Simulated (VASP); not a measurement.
A convergence study with VASP on Sb (space group R-3m): a few settings are varied, all else stays as given below, so the limit is that of these other settings.

```yaml
crystal:
  lattice:
    - [3.97713, -2.16578, 0.00000]
    - [3.97713, 2.16578, 0.00000]
    - [2.79774, 0.00000, 3.56101]
  atoms:
    - { symbol: Sb, position: [0.23791, 0.23791, 0.23791] }
    - { symbol: Sb, position: [0.76650, 0.76650, 0.76650] }
```

Calculation: PBEsol GGA, VASP's PBE PAW potentials (set 64) (plane waves; VASP). The last row used: 300 eV cut-off, 17×17×17 Γ-centred mesh, tetrahedra with Blöchl corrections, potentials Sb.

```csv
setting,E (eV/atom),pressure (GPa),largest force (eV/Å),irreducible k-points
4×4×4 mesh,-4.5726,-1.36,0.339,13
5×5×5 mesh,…,…,…,19
6×6×6 mesh,…,…,…,32
7×7×7 mesh,-4.5638,-1.27,0.159,44
9×9×9 mesh,-4.5568,-1.23,0.147,85
11×11×11 mesh,-4.5549,-1.28,0.127,146
14×14×14 mesh,-4.5535,-1.28,0.114,288
17×17×17 mesh,-4.5530,-1.28,0.108,489
```

Task: Some entries are withheld; supply them.

Result: 
- 5×5×5 mesh, E (eV/atom): -4.5721
- 5×5×5 mesh, pressure (GPa): -1.38
- 5×5×5 mesh, largest force (eV/Å): 0.279
- 6×6×6 mesh, E (eV/atom): -4.5577
- 6×6×6 mesh, pressure (GPa): -1.09
- 6×6×6 mesh, largest force (eV/Å): 0.249

Left out are rungs that failed or repeat a setting and relaxations that didn't move; long series are thinned to 24 rows.

The structure is a typed Sb crystal (space group no. 166). The cell was not relaxed at this level, forces remain on its atoms.
